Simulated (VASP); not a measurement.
Method: PBEsol GGA, VASP's PBE PAW potentials (set 64) (plane waves; VASP).

Input for VASP

POSCAR:
```
PRu
1.0
  5.5333900000   0.0000000000   0.0000000000
  0.0000000000   3.1849300000   0.0000000000
  0.0000000000   0.0000000000   6.1312600000
P Ru
4 4
Cartesian
  3.8530931257   0.7545863553   0.4324132428
  1.7295993792   2.3655876479   5.7227954588
  4.4936162185   2.4096734490   3.4849897902
  1.0671529952   0.7640806317   2.7023712388
  2.7307390318   0.8882069085   4.3096687853
  2.7617038822   2.3601509724   1.7914560718
  0.0805163579   2.3710243234   1.2667796286
  5.4171390095   0.8264065268   4.8145657837
```

**KPOINTS**
```
Automatic mesh
0
Gamma
3 5 3
0 0 0
```

### INCAR
```
# general
SYSTEM =PRu
PREC   =Accurate
ENCUT  =300
LREAL  =.FALSE.
LASPH  =.TRUE.

# electronic loop
EDIFF  =1E-6
NELM   =100
ALGO   =Normal
LMAXMIX=4

# smearing
ISMEAR =-1
SIGMA  =0.1

# functional
GGA    =PS

# ions
ISIF   =2

# output
LWAVE  =.FALSE.
LCHARG =.FALSE.
```

POTCAR, in this order: P Ru_pv (PBE.64 set). Program: vasp_std.

The run wrote:

File OUTCAR:
```
 ion  position               nearest neighbor table
   1  0.696  0.237  0.071-   8 2.35   6 2.35   6 2.37   7 2.50   5 2.52   7 2.53   2 2.77   2 2.79
  LATTYP: Found a simple orthorhombic cell.
 ALAT       =     3.1849300000
 B/A-ratio  =     1.7373662843
 C/A-ratio  =     1.9250846957
 Subroutine PRICEL returns:
 Original cell was already a primitive cell.
 Subroutine GETGRP returns: Found  1 space group operations
The static configuration has the point symmetry C_1 .
The dynamic configuration has the point symmetry C_1 .
 Subroutine INISYM returns: Found  1 space group operations
 Subroutine IBZKPT returns following result:
 Found     23 irreducible k-points:

 Following reciprocal coordinates:
            Coordinates               Weight
  0.000000  0.000000  0.000000      1.000000
  0.333333  0.000000  0.000000      2.000000
  0.000000  0.200000  0.000000      2.000000
  0.333333  0.200000  0.000000      2.000000
 -0.333333  0.200000  0.000000      2.000000
  0.000000  0.400000  0.000000      2.000000
  0.333333  0.400000  0.000000      2.000000
 -0.333333  0.400000  0.000000      2.000000
...
```

**OSZICAR**
```
       N       E                     dE             d eps       ncg     rms          rms(c)
DAV:   1     0.560778442862E+03    0.56078E+03   -0.32703E+04  2406   0.114E+03
DAV:   2    -0.363474858240E+02   -0.59713E+03   -0.57904E+03  2249   0.385E+02
DAV:   3    -0.704636523158E+02   -0.34116E+02   -0.33333E+02  2625   0.827E+01
DAV:   4    -0.712242595178E+02   -0.76061E+00   -0.75587E+00  2487   0.113E+01
DAV:   5    -0.712392506955E+02   -0.14991E-01   -0.14983E-01  2619   0.162E+00    0.369E+01
DAV:   6    -0.692807821483E+02    0.19585E+01   -0.20820E+01  2326   0.254E+01    0.113E+01
DAV:   7    -0.695637142811E+02   -0.28293E+00   -0.12692E+01  2421   0.194E+01    0.125E+01
DAV:   8    -0.688621409490E+02    0.70157E+00   -0.78192E+00  2550   0.148E+01    0.781E+00
DAV:   9    -0.687766488241E+02    0.85492E-01   -0.30071E+00  2485   0.841E+00    0.367E+00
DAV:  10    -0.686387908380E+02    0.13786E+00   -0.88450E-01  2551   0.509E+00    0.927E-01
DAV:  11    -0.686355723699E+02    0.32185E-02   -0.28795E-02  2408   0.954E-01    0.598E-01
DAV:  12    -0.686351820627E+02    0.39031E-03   -0.45378E-03  2519   0.384E-01    0.305E-01
DAV:  13    -0.686356795451E+02   -0.49748E-03   -0.97993E-03  2573   0.704E-01    0.278E-01
DAV:  14    -0.686349437488E+02    0.73580E-03   -0.44878E-03  2568   0.473E-01    0.540E-02
DAV:  15    -0.686349416996E+02    0.20492E-05   -0.12704E-04  2380   0.603E-02    0.252E-02
DAV:  16    -0.686349390909E+02    0.26086E-05   -0.16639E-05  2453   0.308E-02    0.768E-03
DAV:  17    -0.686349386614E+02    0.42954E-06   -0.22582E-06  1395   0.945E-03
   1 F= -.68634939E+02 E0= -.68571134E+02  d E =-.127610E+00
```

File OUTCAR:
```
------------------------ aborting loop because EDIFF is reached ----------------------------------------
  FORCE on cell =-STRESS in cart. coord.  units (eV):
  Direction    XX          YY          ZZ          XY          YZ          ZX
  --------------------------------------------------------------------------------------
  Total       -2.9504250     -2.7789183     -2.3367720     -0.6459895      0.4479364      0.3899441
  in kB      -43.7476025    -41.2045771    -34.6486260     -9.5784475      6.6418043      5.7819192
  external PRESSURE =     -39.8669352 kB  Pullay stress =       0.0000000 kB
  volume of cell :      108.05
      direct lattice vectors                 reciprocal lattice vectors
     5.533390000  0.000000000  0.000000000     0.180721041  0.000000000  0.000000000
     0.000000000  3.184930000  0.000000000     0.000000000  0.313978643  0.000000000
     0.000000000  0.000000000  6.131260000     0.000000000  0.000000000  0.163098613
  FREE ENERGIE OF THE ION-ELECTRON SYSTEM (eV)
  ---------------------------------------------------
  free  energy   TOTEN  =       -68.6349386614 eV

  energy  without entropy=      -68.5073286277  energy(sigma->0) =      -68.57113364
```
(Selected blocks of OUTCAR.)

At this cut-off the stress carries a Pulay error, which pulls relaxed volumes low.

The structure comes from a computed database's PRu entry (Pnma); how it stands against other phases isn't given here. The cell was not relaxed at this level, atoms are displaced from their ideal sites. The k-mesh is coarse (spacing up to 0.39 per Å, 2π included), so the numbers may not be converged in it.
